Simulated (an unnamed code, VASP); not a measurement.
# BN in two plane-wave programs

Aim: how closely do two programs agree when they are given the same cell, functional and k mesh? The cell is taken from a series of runs on this material, whose earlier steps may have relaxed, scaled, displaced or heated it; both programs get it as it stands.

Method: plane waves, with VASP 6.6.1 beside it; r2SCAN, in the unnamed code.

**1. Set-up**

The structure is trigonal, space group R3m (No. 160). The conventional cell has a = 2.550 Å, b = 2.550 Å, c = 6.300 Å, α = 90.00°, β = 90.00°, γ = 120.00°. Nearest to N lie 4 B at 1.56 to 1.58 Å. Nearest to B lie 4 N at 1.56 to 1.58 Å. Farther neighbours and most contacts between anions are not listed.

**2. VASP: relaxation of cell and atoms, r2SCAN, pair 1**

The relaxed volume is the usual yardstick between codes: in a stiff, nearly cubic crystal its relative difference is about their pressure difference at one cell divided by the bulk modulus.

Lines of VASP's logs that name or quote its potential files are left out.

The input, INCAR:

```
SYSTEM = BN
PREC = Accurate
ENCUT = 660
EDIFF = 1E-07
NELM = 120
ISMEAR = -1
SIGMA = 0.02
LREAL = .FALSE.
ALGO = Normal
METAGGA = R2SCAN
LASPH = .TRUE.
NBANDS = 10
LORBIT = 11
LWAVE = .FALSE.
LCHARG = .FALSE.
ISIF = 3
IBRION = 2
NSW = 80
EDIFFG = -0.005
GGA_COMPAT = .FALSE.
NELMIN = 4
EFERMI = MIDGAP
LMIXTAU = .TRUE.
KPAR = 2
```

The input, POSCAR:

```
BN
1.0
    1.2750000000      0.7361215900      2.1000000000
   -1.2750000000      0.7361215900      2.1000000000
    0.0000000000     -1.4722431900      2.1000000000
N B
1 1
Direct
    0.7500000000      0.7500000000      0.7500000000
    0.0000000000      0.0000000000      0.0000000000
```

The input, KPOINTS:

```
Automatic mesh
0
Gamma
14 14 14
0 0 0
```

The projector-augmented-wave data sets are N and B (PBE family, release 64).

Started as:

```sh
mpirun -np 2 vasp_std
```

Numbers of over 12 decimals in the logs are rounded to 6 here.

Output:

```text
[banner, memory and clock lines left out]
running    2 mpi-ranks, on    1 nodes
 distrk:  each k-point on    1 cores,    2 groups
 distr:  one band on    1 cores,    1 groups

 POSCAR found type information on POSCAR N B
 POSCAR found :  2 types and       2 ions
|                                                                             |
|               ----> ADVICE to this user running VASP <----                  |
|                                                                             |
|     You enforced a specific xc type in the INCAR file but a different       |
|     [... a line on the potential file left out ...]
|     I HOPE YOU KNOW WHAT YOU ARE DOING!                                     |
|                                                                             |

 LDA part: xc-table for (None), standard interpolation
 POSCAR, INCAR and KPOINTS ok, starting setup
 FFT: planning ... GRIDC
 FFT: planning ... GRID_SOFT
 FFT: planning ... GRID
 WAVECAR not read
 entering main loop
       N       E                     dE             d eps       ncg     rms          rms(c)
DAV:   1     0.151077745276E+02    0.15108E+02   -0.59371E+03  5800   0.984E+02
DAV:   2    -0.216804128003E+02   -0.36788E+02   -0.35607E+02  6750   0.225E+02
DAV:   3    -0.224145165989E+02   -0.73410E+00   -0.73273E+00  6900   0.272E+01
DAV:   4    -0.224158210164E+02   -0.13044E-02   -0.13043E-02  6442   0.122E+00
DAV:   5    -0.224158225078E+02   -0.14914E-05   -0.14914E-05  6780   0.427E-02    0.660E+00
DAV:   6    -0.189135130270E+02    0.35023E+01   -0.16207E+00  6274   0.943E+00    0.398E+00
DAV:   7    -0.194371833886E+02   -0.52367E+00   -0.10268E+00  5776   0.760E+00    0.163E+00
DAV:   8    -0.181526407959E+02    0.12845E+01   -0.87726E-01  5760   0.673E+00    0.178E+00
DAV:   9    -0.191692323343E+02   -0.10166E+01   -0.20161E-01  6016   0.420E+00    0.422E-01
DAV:  10    -0.191752240408E+02   -0.59917E-02   -0.49954E-02  5914   0.177E+00    0.161E-01
DAV:  11    -0.191702145627E+02    0.50095E-02   -0.48572E-03  5840   0.920E-01    0.748E-02
DAV:  12    -0.191733566123E+02   -0.31420E-02   -0.16307E-03  5908   0.417E-01    0.275E-02
DAV:  13    -0.191731874759E+02    0.16914E-03   -0.52640E-05  6736   0.710E-02    0.124E-02
DAV:  14    -0.191732171220E+02   -0.29646E-04   -0.64858E-06  6094   0.288E-02    0.962E-03
DAV:  15    -0.191732275354E+02   -0.10413E-04   -0.30094E-06  6050   0.225E-02    0.235E-03
DAV:  16    -0.191732289186E+02   -0.13831E-05   -0.73382E-07  6452   0.913E-03    0.122E-03
DAV:  17    -0.191732290216E+02   -0.10309E-06   -0.15696E-07  3900   0.382E-03    0.837E-04
DAV:  18    -0.191732290193E+02    0.23698E-08   -0.54497E-08  3126   0.296E-03
   1 F= -.19173229E+02 E0= -.19173229E+02  d E =-.191732E+02
[...]
2 F= -.19174179E+02 E0= -.19174179E+02  d E =-.949519E-03
[...]
3 F= -.19175001E+02 E0= -.19175001E+02  d E =-.177153E-02
[...]
4 F= -.19175001E+02 E0= -.19175001E+02  d E =-.312805E-06
 trial-energy change:   -0.000000  1 .order   -0.000001   -0.000020    0.000018
 step:   0.4598(harm=  0.4827)  dis= 0.00011  next Energy=   -19.175005 (dE=-0.482E-05)
 bond charge predicted
       N       E                     dE             d eps       ncg     rms          rms(c)
DAV:   1    -0.191750085054E+02   -0.76902E-05   -0.18313E-04  6246   0.118E-01    0.145E-02
DAV:   2    -0.191750048031E+02    0.37023E-05   -0.18976E-05  6568   0.336E-02    0.483E-03
DAV:   3    -0.191750051118E+02   -0.30869E-06   -0.12397E-06  6056   0.112E-02    0.183E-03
DAV:   4    -0.191750050346E+02    0.77249E-07   -0.57483E-07  5894   0.662E-03
   5 F= -.19175005E+02 E0= -.19175005E+02  d E =-.448443E-05
 curvature:  -0.24 expect dE=-0.437E-08 dE for cont linesearch -0.620E-09
 trial: gam=-0.00950 g(F)=  0.897E-08 g(S)=  0.914E-08 ort = 0.234E-06 (trialstep = 0.828E+00)
 search vector abs. value=  0.157E-07
 reached required accuracy - stopping structural energy minimisation
```

From OUTCAR (step 2):

```text
ion  position               nearest neighbor table
   1  0.750  0.750  0.750-   2 1.56   2 1.56   2 1.56   2 1.58
   2  0.000  0.000  0.000-   1 1.56   1 1.56   1 1.56   1 1.58

  LATTYP: Found a trigonal (rhomboedric) cell.
 ALAT       =     2.5646637197
 COS(alpha) =     0.5057012544

 Subroutine GETGRP returns: Found  6 space group operations
 (whereof  6 operations were pure point group operations)

The static configuration has the point symmetry C_3v.

 Found    288 irreducible k-points:

   k-points           NKPTS =    288   k-points in BZ     NKDIM =    288   number of bands    NBANDS=     10

   dimension x,y,z NGX =    24 NGY =   24 NGZ =   24
   dimension x,y,z NGXF=    48 NGYF=   48 NGZF=   48

   ENCUT  =  660.0 eV  48.51 Ry    6.96 a.u.   5.37  5.37  5.37*2*pi/ulx,y,z

   NELECT =       8.0000    total number of electrons

 k-points in reciprocal lattice and weights: Automatic mesh
   0.00000000  0.00000000  0.00000000       0.000
   0.07142857  0.00000000  0.00000000       0.002
   0.14285714 -0.00000000  0.00000000       0.002
   0.21428571  0.00000000  0.00000000       0.002
   0.28571429 -0.00000000  0.00000000       0.002
   0.35714286  0.00000000  0.00000000       0.002
   0.42857143  0.00000000  0.00000000       0.002
   0.50000000  0.00000000  0.00000000       0.001
   0.07142857  0.07142857  0.00000000       0.002
[...]
-0.42857143  0.50000000  0.42857143       0.002
   0.50000000  0.50000000  0.50000000       0.000

 average (electrostatic) potential at core
       1 -63.2589       2 -25.9492

 E-fermi :   9.7481

 k-point     1 :       0.0000    0.0000    0.0000
  band No.  band energies     occupation
      1     -14.0481      2.00000
      2       7.2588      2.00000
      3       7.2588      2.00000
      4       7.2588      2.00000
      5      16.7919      0.00000
      6      16.7924      0.00000
      7      16.7924      0.00000
      8      18.3468      0.00000
      9      33.4199      0.00000
    ...

 k-point     2 :       0.0714    0.0000    0.0000
  band No.  band energies     occupation
      1     -13.9193      2.00000
      2       6.5429      2.00000
      3       7.1198      2.00000
      4       7.1198      2.00000
      5      16.9692      0.00000
      6      17.0072      0.00000
      7      17.0077      0.00000
      8      18.7843      0.00000
      9      33.2730      0.00000
    ...

 k-point     3 :       0.1429   -0.0000    0.0000
  band No.  band energies     occupation
      1     -13.5368      2.00000
      2       4.8044      2.00000
      3       6.7628      2.00000
      4       6.7628      2.00000
      5      17.2429      0.00000
      6      17.5429      0.00000
      7      17.5433      0.00000
      8      19.9208      0.00000
      9      32.6432      0.00000
    ...

  Total        0.0004289      0.0004289     -0.0001049      0.0000000      0.0000000      0.0000000
  in kB        0.0582642      0.0582642     -0.0142443      0.0000000      0.0000000      0.0000000
  external PRESSURE =       0.0340947 kB  Pullay stress =       0.0000000 kB

  energy-cutoff  :      660.00
  volume of cell :       11.79
      direct lattice vectors                 reciprocal lattice vectors
     1.277487392  0.737557686  2.086163429     0.391393295  0.225971024  0.159782944
    -1.277487392  0.737557686  2.086163429    -0.391393295  0.225971024  0.159782944
    -0.000000000 -1.475115382  2.086163429     0.000000000 -0.451942049  0.159782943

 POSITION                                       TOTAL-FORCE (eV/Angst)
 -----------------------------------------------------------------------------------
     -0.00000     -0.00000      4.69387        -0.000000     -0.000000      0.000305
     -0.00000     -0.00000      0.00000         0.000000      0.000000     -0.000305
 -----------------------------------------------------------------------------------
    total drift:                                0.000000      0.000000      0.000247

  FREE ENERGIE OF THE ION-ELECTRON SYSTEM (eV)
  ---------------------------------------------------
  free  energy   TOTEN  =       -19.1750050346 eV

  energy  without entropy=      -19.1750050346  energy(sigma->0) =      -19.17500503

 reached required accuracy - stopping structural energy minimisation

 total charge
# of ion       s       p       d       tot
------------------------------------------
    1        1.225   2.786   0.000   4.011
    2        0.681   1.339   0.000   2.020
--------------------------------------------------
tot          1.906   4.126   0.000   6.031

[... 3 further parts left out ...]
```

**3. The unnamed code: relaxation of cell and atoms, r2SCAN, pair 1**

The unnamed code runs on its PAW soft_1 files.

The same cell, functional, mesh and smearing now go to the unnamed code.

The input, input.yaml:

```yaml
crystal:
  lattice:
    - [1.275, 0.73612159, 2.1]
    - [-1.275, 0.73612159, 2.1]
    - [0.0, -1.47224319, 2.1]
  atoms:
    - { symbol: "N", position: [0.75, 0.75, 0.75] }
    - { symbol: B, position: [0.0, 0.0, 0.0] }
kpoints:
  mp_grid: { grid: [14, 14, 14] }
scf:
  occupations: { method: fermi_dirac, width: 0.02 }
hamiltonian:
  xc: r2scan
  pseudopotentials: { kind: paw, paw: { folder: soft_1 } }
basis:
  ecutwfc: 600
output:
  forces: true
  stress: true
relax:
  f_tol: 0.005
  max_steps: 70
  cell: { stress_tol: 0.02, p_target: 0 }
```

Started as:

```sh
dft run input.yaml --threads 4 --pin off --max-ram 10240MiB --backend cpu --events-out ev --progress --plain --runs-dir out
```

Output:

```text
Engine: dft, aarch64-unknown-linux-gnu
Pseudopotentials: kind: paw
Pseudopotential: N, paw, valence charge 5, recommended cutoff 500 eV (meta_gga), soft_1/N.paw
Pseudopotential: B, paw, valence charge 3, recommended cutoff 500 eV (meta_gga), soft_1/B.paw
Functional definition: r2SCAN
  parameter k0 = 0.174
  parameter k1 = 0.065
  parameter a1 = 4.9479
  exchange = r2scan_x(k0 = k0, k1 = k1, a1 = a1)
  correlation = r2scan_c
Crystal: 2 atoms, lattice volume = 11.826 Å³
Basis set: ecut = 600 eV, 399 PW (Γ), exchange–correlation on 96×96×96 points (64 copies of the dense FFT grid, shifted against one another)
Bands: 8, of which v1, the nominal top of the filled ones, is band 4 counted from 1 (3 counted from 0)
Symmetry: 6 space group operations
Space group: R3m (ITA 160), of the structure as read, at distance tolerance 2.3e-5 Å
k-points: 288 of 2744 (time reversal used)
Non-local potential: N, projectors of the file, l = 0: 2, l = 1: 2, l = 2: 1
Non-local potential: B, projectors of the file, l = 0: 2, l = 1: 2, l = 2: 1
PAW form: soft (Blöchl's): semilocal exchange-correlation on the pseudo side does not see the compensation charge
PAW frozen core: N, regenerated for the run's functional (the file was generated under x = pbe(κ = 0.804, μ = 0.219515), c = pbe(β = 0.066725))
PAW frozen core: B, regenerated for the run's functional (the file was generated under x = pbe(κ = 0.804, μ = 0.219515), c = pbe(β = 0.066725))
PAW one-centre angular grid: N, 302 points (default); XC on 160 Gauss nodes
PAW one-centre angular grid: B, 302 points (default); XC on 223 of its mesh's 2233 points in the sphere
Initial density: superposition of atomic densities (chi_scale 0.1, normalization cell, long waves kept (reshape's long-wave potential 0.00 eV rms))
Initial wavefunctions: pseudopotential atomic-orbital guess
Functional: x = r2scan, c = r2scan; τ floored in thin density (d = 2e-4 eV/Å³)
SCF iter   1: F=—  HF=-544.257551 eV  |F-HF|=—  |Δ(HF+E_count)|=         —  Δρ=1.45e-1  dr2=2.00e0  dr2_τ=4.85e-1  ethr=3.10e-3  ⟨swp⟩=4.9  Hψ=15710  notcnv=0
preconditioner: auto → none  [insulator: Δε(μ)=5.890 eV  Ē_g=21.627 eV  σ=0.020 eV  W_gap=1.00  n_scr=0 (ndim 8)  ℏωp=30.5 eV  f_vac=0.000  D(μ)=0.00/eV (n_scr^D=0)  ε∞_Penn≈3.0]
SCF iter   2: F=—  HF=-543.975266 eV  |F-HF|=—  |Δ(HF+E_count)|=   2.82e-1  Δρ=6.13e-2  dr2=2.19e-1  dr2_τ=5.81e-2  ethr=3.10e-3  ⟨swp⟩=2.0  Hψ=6917  notcnv=0
SCF iter   3: F=—  HF=-544.002896 eV  |F-HF|=—  |Δ(HF+E_count)|=   2.76e-2  Δρ=2.49e-2  dr2=3.90e-2  dr2_τ=3.18e-3  ethr=2.74e-3  ⟨swp⟩=2.0  Hψ=3456  notcnv=0
SCF iter   4: F=—  HF=-544.009005 eV  |F-HF|=—  |Δ(HF+E_count)|=   6.11e-3  Δρ=2.18e-3  dr2=1.92e-4  dr2_τ=4.16e-5  ethr=4.88e-4  ⟨swp⟩=3.1  Hψ=4649  notcnv=0
SCF iter   5: F=—  HF=-544.009128 eV  |F-HF|=—  |Δ(HF+E_count)|=   1.23e-4  Δρ=2.88e-4  dr2=6.78e-6  dr2_τ=3.49e-7  ethr=2.40e-6  ⟨swp⟩=2.6  Hψ=4477  notcnv=0
SCF iter   6: F=—  HF=-544.009130 eV  |F-HF|=—  |Δ(HF+E_count)|=   1.98e-6  Δρ=2.36e-5  dr2=3.02e-8  dr2_τ=3.30e-9  ethr=1.25e-9  ⟨swp⟩=3.2  Hψ=9183  notcnv=0
SCF iter   7: F=-544.009130 eV  HF=-544.009130 eV  |F-HF|=1.08e-9  |Δ(HF+E_count)|=   1.58e-8  Δρ=4.24e-6  dr2=1.51e-9  dr2_τ=1.83e-10  ethr=3.77e-10  ⟨swp⟩=2.0  Hψ=8061  notcnv=0
SCF 1 converged in 7 iterations: F = -544.009130 eV  dr2 = 1.51e-9
  greatest PAW one-centre occupation: 0.800 electrons in one spin orbital (limit 2), on the N atom at site 0 (counted from 0), in its partial waves of l = 0
relax step   1: F+E_penalty+E_count = -544.00913007 eV  Δ(F+E_penalty+E_count) = +0.000e0 eV  max|allowed force component| = 3.632e-4 eV/Å  Δτ_max = 0.0000 Å  P = -2.467 GPa  Ω = 11.826 Å³  (7 SCF iters, dr2 threshold 1.00e-7 eV, accepted)
[...]
relax step   2: F+E_penalty+E_count = -544.01090334 eV  Δ(F+E_penalty+E_count) = -1.773e-3 eV  max|allowed force component| = 1.370e-1 eV/Å  Δτ_max = 0.0029 Å  P = -1.052 GPa  Ω = 11.781 Å³  energy of the carried Pulay correction = +2.296e-5 eV  (4 SCF iters, dr2 threshold 2.00e-7 eV, accepted)
[...]
relax step   3: F+E_penalty+E_count = -544.01127624 eV  Δ(F+E_penalty+E_count) = -3.729e-4 eV  max|allowed force component| = 7.582e-2 eV/Å  Δτ_max = 0.0013 Å  P = -0.393 GPa  Ω = 11.761 Å³  energy of the carried Pulay correction = +3.380e-5 eV  (4 SCF iters, dr2 threshold 2.00e-7 eV, accepted)
[...]
relax step   4: F+E_penalty+E_count = -544.01142929 eV  Δ(F+E_penalty+E_count) = -1.531e-4 eV  max|allowed force component| = 6.295e-4 eV/Å  Δτ_max = 0.0016 Å  P = +0.003 GPa  Ω = 11.749 Å³  energy of the carried Pulay correction = +4.022e-5 eV  (4 SCF iters, dr2 threshold 2.00e-7 eV, accepted)
[...]
relax step   5: F+E_penalty+E_count = -544.01138635 eV  Δ(F+E_penalty+E_count) = +4.295e-5 eV  max|allowed force component| = 5.902e-4 eV/Å  Δτ_max = 0.0000 Å  P = +0.002 GPa  Ω = 11.749 Å³  stress off target by 5.15e-3 GPa  SCF on the basis re-selected at this cell (its energy is not comparable with the rows above)  (4 SCF iters)
basis re-selected at this cell: Δ(F+E_penalty+E_count) = +4.295e-5 eV, ΔP = -0.001 GPa vs the last step (what re-selecting the basis moved, of the pressure what is left beyond the Pulay correction that the steps carried, after the strain that the cell walked since its last selection, with what the two solves' SCF thresholds leave and, on support functions, any second-order correction that the steps lacked; it is no m [...]
SCF converged after 4 iterations
Free energy (F): -544.011386 eV
Harris-Foulkes:  -544.011386 eV  (|F-HF|=2.05e-12)
Internal energy: -544.011386 eV  (E = F + TS)
E sigma→0 (E₀):  -544.011386 eV
Fermi energy:    13.578578 eV
--- Per-component energies (eV) ---
  E_band       = 22.290137
  E_kinetic    = 184.254815
  E_local      = -158.372676  (includes V_loc(G=0)·N_el)
  E_nonlocal   = 41.603183
  E_hartree    = 49.414791
  E_xc         = -92.018313
  E_vxc        = -126.682311  (∫ρ·V_xc dr)
  E_paw        = -209.840868  (= ΣΔE_a)
  E_vpaw       = -24.250991  (= ΣTr[D̂ρ^β])
  E_aug_tail   = 0.000029  (compensation charges beyond the density's cutoff)
  E_vtau       = 6.908509  (kinetic-family band-sum trace: ∫τ·v_τ [+ j·A + Jᵃ·Aᵃ] dr)
  E_ewald      = -359.004340
  E_core_change = -0.048007  (= ΣΔE_core)
  E_smearing   = -0.000000  (= −TS)
  E_closure    = 0.000000  (closes the sum)
  Σ components = -544.011386   (vs F -544.011386, Δ=0.00e0)
--- Forces (eV/Å), atoms counted from 1 ---
  atom   1  N      0.00000000     0.00000000    -0.00058983
  atom   2  B     -0.00000000    -0.00000000     0.00059060
  max |Σ_I F_I| component: 7.64e-7 eV/Å
--- Stress (GPa, compression-positive) ---
        0.000068      -0.000000      -0.000000
       -0.000000       0.000068      -0.000000
       -0.000000      -0.000000       0.005155
  P = ⅓ Tr σ = 0.0018 GPa (0.018 kbar)
--- Relaxed structure (4 steps of the walk, 4 accepted, 1 SCFs on fresh bases) ---
  F+E_penalty+E_count = -544.01138635 eV   max|allowed force component| = 5.902e-4 eV/Å   (the final SCF, on the basis selected at the relaxed cell)
  cell:  # Å, volume = 11.7494 Å³
    - [1.275891, 0.736636, 2.083512]
    - [-1.275891, 0.736636, 2.083512]
    - [0, -1.473273, 2.083512]
  atoms:
    - { symbol: N, position: [0.750002, 0.750002, 0.750002] }
    - { symbol: B, position: [-1.9240524849419234e-6, -1.9240524849419234e-6, -1.924052484941925e-6] }
```

Together with a second run for the bands and any earlier pass of the relaxation (not shown), it took 9.6 s on 4 threads of Arm Neoverse V2, shared host.

**4. Differences**

Known differences besides the potentials themselves: VASP keeps PBE cores, the unnamed code makes them for the functional; the cutoff is 600 eV in the unnamed code and 660 eV in VASP; the unnamed code adds a Pulay correction to the stress that steers its cell, VASP none. Total energies have different zeros and are not compared.

The two programs side by side:

```csv
quantity,unnamed code,VASP,difference
volume (Å³),11.75,11.79,-0.38 %
"edge a after relaxation, in the typed setting (Å)",2.552,2.555,-0.13 %
```

**5. The unnamed code: relaxation of cell and atoms, r2SCAN, pair 2**

The relaxed volume is the usual yardstick between codes: in a stiff, nearly cubic crystal its relative difference is about their pressure difference at one cell divided by the bulk modulus. This pair takes another cell of the material, with 4 atoms against 2 for the pair before.

The cell is taken from a series of runs on this material, whose earlier steps may have relaxed, scaled, displaced or heated it; both programs get it as it stands.

input.yaml, the sections that differ from step 3:

```yaml
crystal:
  lattice:
    - [2.55, 0.0, 0.0]
    - [-1.275, 2.20836478, 0.0]
    - [0.0, 0.0, 4.2]
  atoms:
    - { symbol: "N", position: [0.33333333, 0.66666667, 0.375] }
    - { symbol: "N", position: [0.66666667, 0.33333333, 0.875] }
    - { symbol: B, position: [0.33333333, 0.66666667, 0.0] }
    - { symbol: B, position: [0.66666667, 0.33333333, 0.5] }
kpoints:
  mp_grid: { grid: [13, 13, 7] }
# scf, hamiltonian, basis, output, relax: as in step 3
```

Output:

```text
[...]
Crystal: 4 atoms, lattice volume = 23.652 Å³
Basis set: ecut = 600 eV, 785 PW (Γ), exchange–correlation on 96×96×144 points (64 copies of the dense FFT grid, shifted against one another)
Bands: 12, of which v1, the nominal top of the filled ones, is band 8 counted from 1 (7 counted from 0)
Symmetry: 12 space group operations
[...]
k-points: 84 of 1183 (time reversal used)
[...]
--- Relaxed structure (4 steps of the walk, 4 accepted, 1 SCFs on fresh bases) ---
[...]
cell:  # Å, volume = 23.5649 Å³
    - [2.543256, 0.0, 0]
    - [-1.271628, 2.202525, 0]
    - [0, 0.0, 4.206818]
  atoms:
    - { symbol: N, position: [0.333333, 0.666667, 0.374808] }
    - { symbol: N, position: [0.666667, 0.333333, 0.874808] }
    - { symbol: B, position: [0.333333, 0.666667, 0.000192014] }
    - { symbol: B, position: [0.666667, 0.333333, 0.500192] }
[key lines of the parts left out:]
SCF converged after 5 iterations
Free energy (F): -1087.945617 eV
Fermi energy:    14.120919 eV
P = ⅓ Tr σ = -0.0054 GPa (-0.054 kbar)
```

Together with a second run for the bands and any earlier pass of the relaxation (not shown), it took 7.7 s on 4 threads of AMD EPYC 7B13 (Zen 3), shared host.

(Continued in part 2 of 2.)

[Lines on the potential files, build, host, timing and source positions are cut from VASP's logs without a mark.]

[Logs are printed without paths, hosts, clocks, repeated set-up lines and the standing remarks that a program may print on its own settings, such as how far it seeks lower states.]

[Hosts, paths, dates, database ids (printed as entryN), source tags and the programs' standing remarks are cut or masked in the printed files.]

[VASP runs that did not converge can be left out without a line of their own.]
